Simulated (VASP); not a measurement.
A convergence study with VASP on MgO (rock salt): one setting is varied, all else stays as given below, so the limit is that of these other settings. Each run relaxes cell and ions from the cell shown. The basis is that of the starting cell, so low cut-offs carry a Pulay error.

```yaml
crystal:
  lattice:
    - [0.00000, 2.10500, 2.10500]
    - [2.10500, 0.00000, 2.10500]
    - [2.10500, 2.10500, 0.00000]
  atoms:
    - { symbol: Mg, position: [0.00000, 0.00000, 0.00000] }
    - { symbol: O, position: [0.50000, 0.50000, 0.50000] }
```

Computed with PBE GGA, VASP's PBE PAW potentials (set 64) (plane waves; VASP). The tightest run used: 800 eV cut-off, 9×9×9 Γ-centred mesh, Gaussian smearing of 0.050 eV, potentials Mg O.

Gaps are read on the run's mesh, which can miss a band edge.

Task: The settings run are ENCUT = 250; ENCUT = 300; ENCUT = 350; ENCUT = 400; ENCUT = 450; ENCUT = 500; ENCUT = 550; ENCUT = 600; ENCUT = 650; ENCUT = 750; ENCUT = 800. From which on does the relaxed volume stay within 0.05 Å³/atom of the tightest run?

Result: From ENCUT = 500 on: it is off by 0.001 there and by no more than 0.05 in any finer run, while ENCUT = 450 is off by 0.076.
```tsv
setting	relaxed volume (Å³/atom)	E (eV/atom)	gap on the mesh (eV)	plane waves	difference judged (Å³/atom)
ENCUT = 250	7.534	-6.6299	7.087	175	2.035
ENCUT = 300	8.311	-6.1542	5.938	229	1.258
ENCUT = 350	8.912	-6.0019	5.209	290	0.657
ENCUT = 400	9.286	-5.9636	4.794	347	0.283
ENCUT = 450	9.493	-5.9565	4.575	419	0.076
ENCUT = 500	9.568	-5.9555	4.497	495	0.001
ENCUT = 550	9.572	-5.9559	4.493	556	0.003
ENCUT = 600	9.561	-5.9569	4.504	634	0.008
ENCUT = 650	9.555	-5.9579	4.511	725	0.014
ENCUT = 750	9.562	-5.9591	4.505	893	0.007
ENCUT = 800	9.569	-5.9595	4.499	969	0.000
```

Left out are rungs that failed or repeat a setting and relaxations that didn't move; long series are thinned to 24 rows.

The compound is MgO in the rock salt structure.
